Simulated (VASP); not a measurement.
VASP runs on GaN (wurtzite) share one base input (PBE GGA, plane waves, VASP's PBE PAW potentials (set 64)) and change the settings named in each case.

POSCAR:
```
GaN
1
    1.5950000000    -2.7626210000     0.0000000000
    1.5950000000     2.7626210000     0.0000000000
    0.0000000000     0.0000000000     5.1900000000
Ga N
2 2
Direct
  0.6666670000   0.3333330000   0.5000000000
  0.3333330000   0.6666670000   0.0000000000
  0.6666670000   0.3333330000   0.8770000000
  0.3333330000   0.6666670000   0.3770000000
```

### INCAR
```
SYSTEM = GaN
PREC = Accurate
ENCUT = 520
EDIFF = 1E-6
NELM = 100
ALGO = Normal
LREAL = .FALSE.
LASPH = .TRUE.
ISMEAR = 0
SIGMA = 0.05
GGA = PE
LMAXMIX = 4
LWAVE = .FALSE.
LCHARG = .FALSE.
ISIF = 2
```

File KPOINTS:
```
kpoints
0
Gamma
 9 9 5
0 0 0
```

POTCAR, in this order: Ga_d N (PBE.64 set). Program: vasp_std.

| change | pressure (GPa) | electronic steps |
|---|---|---|
| base run | 5.16 | 14 |
| NBANDS = 19 | 5.16 | 14 |
| NBANDS = 20 | 5.16 | 14 |
| NBANDS = 26 | 5.20 | 14 |
| NBANDS = 44 | 5.20 | 14 |

The compound is GaN in the wurtzite structure. The cell was not relaxed at this level. The total energy is the same in all five runs. GaN has a gap, so added empty bands don't change its converged ground state: the small differences in pressure are what the electronic loop leaves unconverged at this EDIFF, not an effect of the empty bands.
